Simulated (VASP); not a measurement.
Level of theory: PBE GGA with D3 dispersion (zero damping), VASP's PBE PAW potentials (set 64) (plane waves; VASP).

VASP input:

POSCAR:
```
Ag2O
1
    4.7925364223     0.0000000000     0.0000000000
    0.0000000000     4.7925364223     0.0000000000
    0.0000000000     0.0000000000     4.7925364223
Ag O
4 2
Direct
  0.7500000000   0.2500000000   0.7500000000
  0.2500000000   0.7500000000   0.7500000000
  0.7500000000   0.7500000000   0.2500000000
  0.2500000000   0.2500000000   0.2500000000
  0.0000000000   0.0000000000   0.0000000000
  0.5000000000   0.5000000000   0.5000000000
```

### INCAR
```
SYSTEM  =  Ag2O
PREC  =  Accurate; ENCUT  =  520; LREAL  =  .FALSE.
LASPH  =  .TRUE.
EDIFF  =  1E-7; NELM  =  100; ALGO  =  Normal
LMAXMIX  =  4
ISMEAR  =  -5
GGA  =  PE; IVDW  =  11
ISIF  =  2
LWAVE  =  .FALSE.; LCHARG  =  .TRUE.; LORBIT  =  11
NEDOS  =  601
LEFG  =  .TRUE.
```

**KPOINTS**
```
Automatic
0
Gamma
 7 7 7
0 0 0
```

POTCAR, in this order: Ag O (PBE.64 set). Program: vasp_std.

Output of the run:

OSZICAR:
```
       N       E                     dE             d eps       ncg     rms          rms(c)
DAV:   1     0.385940173431E+03    0.38594E+03   -0.28925E+04  1320   0.163E+03
DAV:   2    -0.207322217435E+01   -0.38801E+03   -0.37719E+03  1476   0.360E+02
DAV:   3    -0.252276472505E+02   -0.23154E+02   -0.22910E+02  1504   0.855E+01
DAV:   4    -0.255434530481E+02   -0.31581E+00   -0.31545E+00  1417   0.107E+01
DAV:   5    -0.255467208618E+02   -0.32678E-02   -0.32666E-02  1584   0.106E+00    0.201E+01
DAV:   6    -0.218033367367E+02    0.37434E+01   -0.25400E+01  1641   0.364E+01    0.119E+01
DAV:   7    -0.214777026726E+02    0.32563E+00   -0.24272E+00  1461   0.127E+01    0.848E+00
DAV:   8    -0.215843269737E+02   -0.10662E+00   -0.15903E+00  1423   0.681E+00    0.395E+00
DAV:   9    -0.214587139173E+02    0.12561E+00   -0.38429E-01  1621   0.384E+00    0.895E-01
DAV:  10    -0.214571071670E+02    0.16068E-02   -0.35823E-02  1376   0.108E+00    0.235E-01
DAV:  11    -0.214570394498E+02    0.67717E-04   -0.95062E-04  1570   0.176E-01    0.140E-01
DAV:  12    -0.214570584196E+02   -0.18970E-04   -0.18166E-04  1374   0.102E-01    0.361E-02
DAV:  13    -0.214570423031E+02    0.16116E-04   -0.83470E-05  1994   0.722E-02    0.127E-02
DAV:  14    -0.214570429075E+02   -0.60438E-06   -0.89580E-06  1354   0.183E-02    0.974E-03
DAV:  15    -0.214570424355E+02    0.47201E-06   -0.34244E-06  1487   0.108E-02    0.148E-03
DAV:  16    -0.214570423084E+02    0.12714E-06   -0.21641E-07   896   0.416E-03    0.123E-03
DAV:  17    -0.214570423818E+02   -0.73410E-07   -0.43537E-08   735   0.140E-03
   1 F= -.23259999E+02 E0= -.23259999E+02  d E =0.000000E+00
```

**OUTCAR**
```
------------------------ aborting loop because EDIFF is reached ----------------------------------------
 Edisp (eV)   -1.80296
  FORCE on cell =-STRESS in cart. coord.  units (eV):
  Direction    XX          YY          ZZ          XY          YZ          ZX
  --------------------------------------------------------------------------------------
  Total      -0.03424    -0.03424    -0.03424    -0.00000    -0.00000     0.00000
  in kB      -0.49832    -0.49832    -0.49832    -0.00000    -0.00000     0.00000
  external pressure =       -0.50 kB  Pullay stress =        0.00 kB
  volume of cell :      110.08
      direct lattice vectors                 reciprocal lattice vectors
     4.792536422  0.000000000  0.000000000     0.208657778  0.000000000  0.000000000
     0.000000000  4.792536422  0.000000000     0.000000000  0.208657778  0.000000000
     0.000000000  0.000000000  4.792536422     0.000000000  0.000000000  0.208657778
  FREE ENERGIE OF THE ION-ELECTRON SYSTEM (eV)
  ---------------------------------------------------
  free  energy   TOTEN  =       -23.2599991639 eV

  energy  without entropy=      -23.2599991639  energy(sigma->0) =      -23.25999916

 total charge

# of ion       s       p       d       tot
------------------------------------------
    1        0.383   0.226   9.192   9.801
    2        0.383   0.226   9.192   9.801
    3        0.383   0.226   9.192   9.801
    4        0.383   0.226   9.192   9.801
    5        1.548   3.387   0.000   4.935
    6        1.548   3.387   0.000   4.935
--------------------------------------------------
tot          4.628   7.679  36.769  49.075

 Electric field gradients after diagonalization (V/A^2)
 (convention: |V_zz| > |V_xx| > |V_yy|)
----------------------------------------------------------------------
 ion       V_xx      V_yy      V_zz     asymmetry (V_yy - V_xx)/ V_zz
----------------------------------------------------------------------
   1      82.308    82.308  -164.616       0.000
   2      82.308    82.308  -164.616       0.000
   3      82.308    82.308  -164.616       0.000
   4      82.308    82.308  -164.616       0.000
   5       0.000    -0.000     0.000      -0.999
   6       0.000    -0.000     0.000      -0.525
```
(Selected blocks of OUTCAR.)

**OUTCAR**
```
 val. band max:        4.1319590956   @ k =   0.0000   0.0000   0.0000

 cond. band min:       4.1319591032   @ k =   0.0000   0.0000   0.0000


 Fermi energy:         4.1321783578

 k-point     1 :       0.0000    0.0000    0.0000
  band No.  band energies     occupation
      1     -14.3718      2.00000
      2     -13.7682      2.00000
      3      -2.3221      2.00000
      4      -2.3221      2.00000
      5      -2.3221      2.00000
      6      -0.2059      2.00000
      7       0.0813      2.00000
      8       0.0813      2.00000
      9       0.2796      2.00000
     10       0.2796      2.00000
     11       0.2796      2.00000
     12       0.7036      2.00000
     13       0.7036      2.00000
     14       0.7036      2.00000
     15       1.1069      2.00000
     16       1.1069      2.00000
     17       1.2619      2.00000
     18       1.2619      2.00000
     19       1.2619      2.00000
     20       1.4500      2.00000
     21       1.4500      2.00000
     22       1.4500      2.00000
     23       1.5949      2.00000
     24       1.5949      2.00000
     25       1.5949      2.00000
     26       4.1002      2.00000
     27       4.1320      2.00000
     28       4.1320      2.00000
     29       4.1320      0.00000
     30       6.3256      0.00000
     31       6.3256      0.00000
     32      11.2118      0.00000
     33      11.2118      0.00000

 k-point     2 :       0.1429    0.0000    0.0000
  band No.  band energies     occupation
      1     -14.3431      2.00000
      2     -13.7997      2.00000
      3      -2.2571      2.00000
      4      -2.2571      2.00000
      5      -2.2317      2.00000
      6      -0.1238      2.00000
      7      -0.0432      2.00000
      8       0.0048      2.00000
      9       0.0048      2.00000
     10       0.1306      2.00000
     11       0.3043      2.00000
     12       0.5854      2.00000
     13       0.7076      2.00000
     14       0.7076      2.00000
     15       1.1237      2.00000
...
```

For a metal the tetrahedron method with Blöchl corrections gives inexact stress and forces.

The compound is Ag2O in the cuprite structure. It was relaxed first.
